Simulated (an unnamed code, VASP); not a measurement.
# InS: VASP beside the unnamed code, part 2 of 2

Wanted: the spread between two codes on one cell, functional and k mesh. The cell is taken from a series of runs on this material, whose earlier steps may have relaxed, scaled, displaced or heated it; both programs get it as it stands.

VASP 6.6.1 and the unnamed code.

So far: Set-up; VASP: zone-centre phonons, PBEsol, pair 1.

**3. The unnamed code: zone-centre phonons, PBEsol, pair 1**

Level of this step: the unnamed code beside VASP: Kohn-Sham DFT, plane waves, PBEsol (unnamed code).

The unnamed code runs on its PAW soft_1 files.

The same cell, functional and mesh now go to the unnamed code, which takes its cutoff from its data sets.

Contents of input.yaml:

```yaml
crystal:
  lattice:
    - [3.8826431827, 0.0, 0.0]
    - [-1.9413215914, 3.3624676301, 0.0]
    - [0.0, 0.0, 33.7]
  atoms:
    - { symbol: In, position: [0.3333333333, 0.6666666667, 0.367649636] }
    - { symbol: In, position: [0.3333333333, 0.6666666667, 0.2851693551] }
    - { symbol: S, position: [0.6666666667, 0.3333333333, 0.4022238864] }
    - { symbol: S, position: [0.6666666667, 0.3333333333, 0.2505951047] }
  periodic: [true, true, false]
kpoints:
  mp_grid: { grid: [9, 9, 1] }
hamiltonian:
  xc: pbesol
  pseudopotentials: { kind: paw, paw: { folder: soft_1 }, xc_functional: pbe }
scf:
  occupations: { method: fixed }
output:
  eigenvalues: true
phonons:
  method: dfpt
```

Run with:

```sh
$ dft run input.yaml --threads 4 --pin off --max-ram 16384MiB --backend cpu --events-out ev --progress --plain --runs-dir out
```

Numbers of over 12 decimals in the logs are rounded to 6 here.

The program printed:

```text
Warning: crystal.symmetry: narrowed to the stabiliser of the run's FFT grids — unitary ops 12 → 6. A phonons.method: dfpt run fills in the rows of the dynamical matrix that it does not solve by its symmetry operations, which is exact only for operations that map its FFT grids onto themselves: filled in by any other, the frequencies could depend on the order in which like atoms are typed, or, by more than the grids' own error, on where the crystal sits among the grids' points. Excluded: 6 operations. The run can therefore solve more perturbations, solve them on more k-points, or both, and cost more. [rest of the remark cut]
Engine: dft, aarch64-unknown-linux-gnu
Pseudopotentials: kind: paw
Pseudopotential: In, paw, valence charge 13, recommended cutoff 420 eV (normal), soft_1/In.paw
Pseudopotential: S, paw, valence charge 6, recommended cutoff 420 eV (normal), soft_1/S.paw
Functional definition: PBEsol
  exchange = pbesol_x
  correlation = pbesol_c
Crystal: 4 atoms, lattice volume = 439.962 Å³
Basis set: ecut = 420 eV, 8681 PW (Γ), exchange–correlation on 54×54×480 points (8 copies of the dense FFT grid, shifted against one another)
Bands: 23, of which v1, the nominal top of the filled ones, is band 19 counted from 1 (18 counted from 0)
Symmetry: 12 space group operations
k-points: 25 of 81 (irreducible under 2 space group operations, time reversal used)
Non-local potential: In, projectors of the file, l = 0: 2, l = 1: 2, l = 2: 2, l = 3: 1
Non-local potential: S, projectors of the file, l = 0: 2, l = 1: 2, l = 2: 1
PAW form: soft (Blöchl's): semilocal exchange-correlation on the pseudo side does not see the compensation charge
PAW frozen core: In, regenerated for the run's functional, and the local potential with it (the file was generated under x = pbe(κ = 0.804, μ = 0.219515), c = pbe(β = 0.066725))
PAW frozen core: S, regenerated for the run's functional, and the local potential with it (the file was generated under x = pbe(κ = 0.804, μ = 0.219515), c = pbe(β = 0.066725))
PAW one-centre angular grid: In, 590 points (default); XC on 64 Gauss nodes
PAW one-centre angular grid: S, 110 points (default); XC on 64 Gauss nodes
Initial density: superposition of atomic densities (neutral atoms: chi_scale 0, normalization atom)
Initial wavefunctions: pseudopotential atomic-orbital guess
Functional: x = pbesol(κ = 0.804, μ = 0.123457), c = pbesol(β = 0.046)
SCF iter   1: F=—  HF=-12823.541092 eV  |F-HF|=—  |Δ(HF+E_count)|=         —  Δρ=1.77e-2  dr2=2.73e0  ethr=3.10e-3  ⟨swp⟩=7.3  Hψ=3298  notcnv=0  defer=48
preconditioner: auto → Resta (q_TF=auto, 1.814 Å⁻¹)  ε∞=1.7  [insulator: Δε(μ)=1.919 eV  Ē_g=13.018 eV  n_scr=18 (ndim 8)  ℏωp=10.9 eV  f_vac=0.732  ε∞_Penn≈1.7  vacuum switching on, ρ_ref=1.2e-2 e/Å³]
SCF iter   2: F=—  HF=-12822.916805 eV  |F-HF|=—  |Δ(HF+E_count)|=   6.24e-1  Δρ=9.14e-3  dr2=7.26e-1  ethr=3.10e-3  ⟨swp⟩=5.0  Hψ=1718  notcnv=0  defer=50
SCF iter   3: F=—  HF=-12822.811339 eV  |F-HF|=—  |Δ(HF+E_count)|=   1.05e-1  Δρ=4.64e-3  dr2=1.14e-1  ethr=1.91e-3  ⟨swp⟩=4.6  Hψ=1327  notcnv=0  defer=50
SCF iter   4: F=—  HF=-12822.798068 eV  |F-HF|=—  |Δ(HF+E_count)|=   1.33e-2  Δρ=1.91e-3  dr2=1.50e-2  ethr=3.01e-4  ⟨swp⟩=3.7  Hψ=1267  notcnv=0  defer=50
SCF iter   5: F=—  HF=-12822.796659 eV  |F-HF|=—  |Δ(HF+E_count)|=   1.41e-3  Δρ=3.39e-4  dr2=6.13e-4  ethr=3.93e-5  ⟨swp⟩=2.9  Hψ=1061  notcnv=0  defer=50
SCF iter   6: F=—  HF=-12822.796732 eV  |F-HF|=—  |Δ(HF+E_count)|=   7.34e-5  Δρ=6.15e-5  dr2=1.73e-5  ethr=1.61e-6  ⟨swp⟩=3.1  Hψ=1477  notcnv=0  defer=50
SCF iter   7: F=—  HF=-12822.796739 eV  |F-HF|=—  |Δ(HF+E_count)|=   6.70e-6  Δρ=1.20e-5  dr2=1.50e-6  ethr=4.56e-8  ⟨swp⟩=3.1  Hψ=1270  notcnv=0  defer=50
SCF iter   8: F=—  HF=-12822.796774 eV  |F-HF|=—  |Δ(HF+E_count)|=   3.52e-5  Δρ=3.28e-6  dr2=7.17e-8  ethr=3.94e-9  ⟨swp⟩=3.0  Hψ=1051  notcnv=0  defer=49
SCF iter   9: F=—  HF=-12822.796774 eV  |F-HF|=—  |Δ(HF+E_count)|=   5.48e-9  Δρ=6.10e-7  dr2=1.62e-9  ethr=1.89e-10  ⟨swp⟩=3.3  Hψ=1384  notcnv=0  defer=49
SCF iter  10: F=—  HF=-12822.796774 eV  |F-HF|=—  |Δ(HF+E_count)|=  7.09e-11  Δρ=2.22e-7  dr2=2.40e-10  ethr=4.27e-12  ⟨swp⟩=3.0  Hψ=1408  notcnv=0  defer=49
SCF iter  11: F=-12822.796774 eV  HF=-12822.796774 eV  |F-HF|=8.00e-11  |Δ(HF+E_count)|=  3.27e-11  Δρ=2.70e-8  dr2=3.02e-12  ethr=1.00e-12  ⟨swp⟩=21.0  Hψ=6407  notcnv=0
SCF 1 converged in 11 iterations: F = -12822.796774 eV  dr2 = 3.02e-12
  greatest PAW one-centre occupation: 0.982 electrons in one spin orbital (limit 2), on the In atom at site 1 (counted from 0), in its partial waves of l = 2
DFPT response loops at Γ: preconditioner auto → none (the input reference at scf.mixing.eps_inf says where Resta's filter doesn't serve); β = 0.50; Broyden in place of MSR1
SCF converged after 11 iterations
Free energy (F): -12822.796774 eV
Harris-Foulkes:  -12822.796774 eV  (|F-HF|=8.00e-11)
Internal energy: -12822.796774 eV  (E = F + TS)
E sigma→0 (E₀):  -12822.796774 eV
Fermi energy:    -6.341319 eV
--- Per-component energies (eV) ---
  E_band       = -595.946624
  E_kinetic    = 647.004091
  E_local      = -65010.424967  (includes V_loc(G=0)·N_el)
  E_nonlocal   = 726.764816
  E_hartree    = 31978.939517
  E_xc         = -457.737985
  E_vxc        = -342.241215  (∫ρ·V_xc dr)
  E_paw        = -9461.304139  (= ΣΔE_a)
  E_vpaw       = -574.928657  (= ΣTr[D̂ρ^β])
  E_aug_tail   = 0.000272  (compensation charges beyond the density's cutoff)
  E_ewald      = 28753.365915
  E_core_change = 0.595706  (= ΣΔE_core)
  E_smearing   = -0.000000  (= −TS)
  E_closure    = 0.000000  (closes the sum)
  Σ components = -12822.796774   (vs F -12822.796774, Δ=0.00e0)
--- Band table (eV; the first three rows and the last of 25) ---
  k-point 0: bands = [... 15 lower, -7.1768, -7.1092, -7.1092, -6.4327, -4.6287, -3.2698, -0.9062, -0.9062]
  k-point 1: bands = [... 15 lower, -7.6658, -7.3192, -7.2355, -6.3626, -4.0968, -2.7280, -1.5565, -0.7820]
  k-point 2: bands = [... 15 lower, -8.2180, -7.6481, -7.5293, -6.3645, -3.4673, -2.9803, -1.4121, -1.1228]
  k-point 24: bands = [... 15 lower, -8.8289, -8.6575, -7.9903, -6.7279, -3.1881, -2.9342, -1.9148, -0.8603]
--- Phonons (Γ-DFPT): 8 representative perturbations + reference, on 25 of 81 k-points (Σ response iterations 30) ---
  ASR residual: 4.401e-5 → 0.000e0 eV/Å²; symmetrization residual: 4.700e-5 eV/Å²
  The last average, over the group as it would stand without the narrowing to the FFT grids, took up to 3.205e-6 eV/Å² of the zone centre's force constants
  ASR residual per site (eV/Å²): 4.40e-5 4.03e-5 2.67e-5 3.31e-5
  Γ frequencies (cm⁻¹): 0.00 0.00 0.00 42.26 42.26 134.26 246.66 246.66 248.80 248.80 274.97 283.22
  non-analytic LO–TO correction: not included (Born effective charges unavailable; polar crystals: no LO–TO splitting at Γ)
```

Run time: 66 s. Hardware: 4 threads of Arm Neoverse V1, shared host; peak memory 1.4 GiB.

In the SCF lines HF is the Harris–Foulkes energy and dr2 the Hartree energy of the density residual, in eV; the loop may stop once dr2 is under the threshold and the program's other checks hold. Hψ counts applications of the Hamiltonian.

**4. Comparison**

Known differences besides the potentials themselves: fixed occupations in the unnamed code, narrow Gaussian smearing in VASP; the unnamed code cuts the interaction across the vacuum, VASP repeats the sheet without a dipole correction; the cutoff is 420 eV in the unnamed code and 500 eV in VASP; the unnamed code makes its cores anew for this functional, VASP keeps those of its PBE data sets. Total energies have different zeros and are not compared.

Both answers:

```csv
quantity,unnamed code,VASP,difference
optical mode 1 to 2 (cm⁻¹),42.3,43.3,-1.0
optical mode 3 (cm⁻¹),134.3,134.1,+0.12 %
optical mode 4 to 5 (cm⁻¹),246.7,245.7,+0.39 %
optical mode 6 to 7 (cm⁻¹),248.8,247.9,+0.38 %
optical mode 8 (cm⁻¹),275.0,274.7,+0.08 %
optical mode 9 (cm⁻¹),283.2,283.8,-0.22 %
```

Modes are paired by rising frequency, not by their patterns, so a pair may set unlike modes beside each other; they are those without the splitting of longitudinal modes. Where the cell holds vacuum, a pressure given here is an average over it and none of the material.

**5. The unnamed code: zone-centre phonons, PBEsol, pair 2**

Second derivatives magnify differences that forces hide, and they need a tight electronic threshold.

The cell is taken from a series of runs on this material, whose earlier steps may have relaxed, scaled, displaced or heated it; both programs get it as it stands.

input.yaml, the sections that differ from step 3:

```yaml
crystal:
  lattice:
    - [3.9210851944, 0.0, 0.0]
    - [-1.9605425972, 3.3291758713, 0.0]
    - [0.0, 0.0, 33.7]
  atoms:
    - { symbol: In, position: [0.3321182567, 0.6642365133, 0.3676502361] }
    - { symbol: In, position: [0.3321182567, 0.6642365133, 0.285168755] }
    - { symbol: S, position: [0.6678817433, 0.3357634867, 0.4022207915] }
    - { symbol: S, position: [0.6678817433, 0.3357634867, 0.2505981996] }
  periodic: [true, true, false]
# kpoints, hamiltonian, scf, output, phonons: as in step 3
```

The program printed:

```text
[...]
Crystal: 4 atoms, lattice volume = 439.919 Å³
Basis set: ecut = 420 eV, 8661 PW (Γ), exchange–correlation on 54×54×480 points (8 copies of the dense FFT grid, shifted against one another)
Bands: 23, of which v1, the nominal top of the filled ones, is band 19 counted from 1 (18 counted from 0)
Symmetry: 4 space group operations
[...]
k-point 1: bands = [... 15 lower, -7.6199, -7.3799, -7.2928, -6.3588, -4.1045, -2.7624, -1.4839, -0.8492]
  k-point 2: bands = [... 15 lower, -8.1932, -7.7236, -7.6004, -6.3495, -3.5031, -3.0396, -1.3653, -1.1231]
  k-point 24: bands = [... 15 lower, -8.8303, -8.6408, -8.0009, -6.7384, -3.1453, -2.9094, -1.9077, -0.8114]
[...]
ASR residual: 6.071e-5 → 0.000e0 eV/Å²; symmetrization residual: 3.258e-5 eV/Å²
[...]
ASR residual per site (eV/Å²): 6.07e-5 5.90e-5 5.58e-5 1.66e-5
[...]
[key lines of the parts left out:]
SCF converged after 11 iterations
Free energy (F): -12822.793513 eV
Fermi energy:    -6.337085 eV
```

Run time: 1.7 min. Hardware: 4 threads of Arm Neoverse V1, shared host; peak memory 1.4 GiB.

**6. VASP: zone-centre phonons, PBEsol, pair 2**

The same cell, functional and mesh now go to VASP, with its own data sets.

Contents of INCAR:

```
SYSTEM = InS
PREC = Accurate
ENCUT = 500
EDIFF = 1E-08
NELM = 120
ISMEAR = 0
SIGMA = 0.01
LREAL = .FALSE.
ALGO = Normal
GGA = PS
NBANDS = 25
LORBIT = 11
LWAVE = .FALSE.
LCHARG = .FALSE.
ISIF = 2
IBRION = 8
LASPH = .TRUE.
GGA_COMPAT = .FALSE.
EFERMI = MIDGAP
NELMDL = -8
KPAR = 2
```

Contents of POSCAR:

```
InS
1.0
    3.9210851944      0.0000000000      0.0000000000
   -1.9605425972      3.3291758713      0.0000000000
    0.0000000000      0.0000000000     33.7000000000
In S
2 2
Direct
    0.3321182567      0.6642365133      0.3676502361
    0.3321182567      0.6642365133      0.2851687550
    0.6678817434      0.3357634867      0.4022207915
    0.6678817434      0.3357634867      0.2505981996
```

Contents of KPOINTS:

```
Automatic mesh
0
Gamma
9 9 1
0 0 0
```

Potentials, in the order of the species: In_d and S (PBE family, release 64).

Run with:

```sh
$ mpirun -np 2 vasp_std
```

The program printed:

```text
[banner, memory and clock lines left out]
running    2 mpi-ranks, on    1 nodes
[...]
[... a notice as in an earlier step ...]

 LDA part: xc-table for (Slater+PW92), standard interpolation
 POSCAR, INCAR and KPOINTS ok, starting setup
[...]
entering main loop
       N       E                     dE             d eps       ncg     rms          rms(c)
DAV:   1     0.304627392255E+03    0.30463E+03   -0.14776E+04  1418   0.114E+03
DAV:   2     0.210819212146E+02   -0.28355E+03   -0.27925E+03  1499   0.288E+02
DAV:   3    -0.165631687529E+02   -0.37645E+02   -0.37357E+02  1769   0.127E+02
DAV:   4    -0.174984899464E+02   -0.93532E+00   -0.93408E+00  1557   0.260E+01
[...]
DAV:  30    -0.167860169525E+02   -0.68932E-07   -0.42420E-11  1026   0.878E-05    0.397E-05
DAV:  31    -0.167860169725E+02   -0.19937E-07    0.15131E-10  1021   0.847E-05    0.368E-05
DAV:  32    -0.167860169759E+02   -0.34133E-08    0.32295E-10   897   0.619E-05
   1 F= -.16786017E+02 E0= -.16786017E+02  d E =0.000000E+00
[...]
RMM:  12    -0.102787080632E+00    0.60785E-07   -0.34544E-07  2511   0.515E-05    0.213E-05
RMM:  13    -0.102787076865E+00    0.37669E-08   -0.18606E-07  2388   0.295E-05    0.182E-05
RMM:  14    -0.102787080392E+00   -0.35275E-08   -0.33808E-08  2376   0.225E-05    0.992E-06
 first order change of Fermi-energy   0.12951E-01
 force on displaced ion       3 direction 2 :  -0.000  -5.739  -0.117
 Linear response progress:
  Degree of freedom:   6/  6
       N       E                     dE             d eps       ncg     rms          rms(c)
RMM:   1    -0.138444067940E+00   -0.13844E+00    0.26264E-02  2480   0.189E+00
RMM:   2    -0.135345196627E+00    0.30989E-02   -0.41432E-03  2020   0.620E-01    0.197E-01
RMM:   3    -0.135464268570E+00   -0.11907E-03   -0.13934E-03  2336   0.262E-01    0.646E-02
RMM:   4    -0.135496320768E+00   -0.32052E-04   -0.17515E-04  2341   0.792E-02    0.350E-02
[...]
RMM:  19    -0.135462107260E+00   -0.29482E-07    0.54165E-09  2423   0.345E-05    0.107E-05
RMM:  20    -0.135462117594E+00   -0.10334E-07    0.23108E-08  2454   0.305E-05    0.139E-05
RMM:  21    -0.135462120297E+00   -0.27032E-08    0.11558E-08  2141   0.248E-05    0.931E-06
 first order change of Fermi-energy  -0.70926E+00
 force on displaced ion       3 direction 3 :  -0.000  -0.126  -6.971
 Linear response finished
```

Hardware: 2 MPI ranks of AMD EPYC 9R45 (Zen 5), shared host.

Parts of OUTCAR (step 6):

```text
  Total       -1.0004180     -0.3336146     -0.0257564      0.0000000      0.0000000      0.0000000
  in kB       -3.6435034     -1.2150180     -0.0938043      0.0000000      0.0000000      0.0000000
  external PRESSURE =      -1.6507752 kB  Pullay stress =       0.0000000 kB

 POSITION                                       TOTAL-FORCE (eV/Angst)
 -----------------------------------------------------------------------------------
      0.00000      2.21136     12.38981        -0.000000      0.000052     -0.009207
      0.00000      2.21136      9.61019        -0.000000      0.000052      0.009207
      1.96054      1.11782     13.55484         0.000000     -0.000052      0.007494
      1.96054      1.11782      8.44516         0.000000     -0.000052     -0.007494
 -----------------------------------------------------------------------------------
    total drift:                                0.000058     -0.000613     -0.000222

[... 2 further parts left out ...]
```

**7. Comparison**

The two programs side by side:

```
             quantity  unnamed  VASP  difference
optical mode 1 (cm⁻¹)    42.0   42.3        -0.3
optical mode 2 (cm⁻¹)    42.5   43.0        -0.5
optical mode 3 (cm⁻¹)   134.2  134.1     +0.12 %
optical mode 4 (cm⁻¹)   246.1  244.9     +0.49 %
optical mode 5 (cm⁻¹)   246.9  245.7     +0.47 %
optical mode 6 (cm⁻¹)   248.2  247.2     +0.44 %
optical mode 7 (cm⁻¹)   249.0  247.9     +0.45 %
optical mode 8 (cm⁻¹)   275.1  274.9     +0.07 %
optical mode 9 (cm⁻¹)   283.3  283.9     -0.22 %
```

Modes are paired by rising frequency, not by their patterns, so a pair may set unlike modes beside each other; they are those without the splitting of longitudinal modes. Where the cell holds vacuum, a pressure given here is an average over it and none of the material.

**8. What came out**

```json
{
  "r.m.s. difference of the optical zone-centre modes, each program's sorted by frequency (zone-centre phonons, PBEsol, pair 1)": "0.82 cm⁻¹",
  "r.m.s. difference of the optical zone-centre modes, each program's sorted by frequency (zone-centre phonons, PBEsol, pair 2)": "0.82 cm⁻¹"
}
```

What this shows: The r.m.s. difference of the optical zone-centre modes, each program's sorted by frequency is 0.82 cm⁻¹ (zone-centre phonons, PBEsol, pair 1). Such differences can come from data sets, numerical settings and the points named under the comparisons, not from the functional's error against experiment.

[Lines on the potential files, build, host, timing and source positions are cut from VASP's logs without a mark.]

[Logs are printed without paths, hosts, clocks, repeated set-up lines and the standing remarks that a program may print on its own settings, such as how far it seeks lower states.]

[Hosts, paths, dates, database ids (printed as entryN), source tags and the programs' standing remarks are cut or masked in the printed files.]

[VASP runs that did not converge can be left out without a line of their own.]
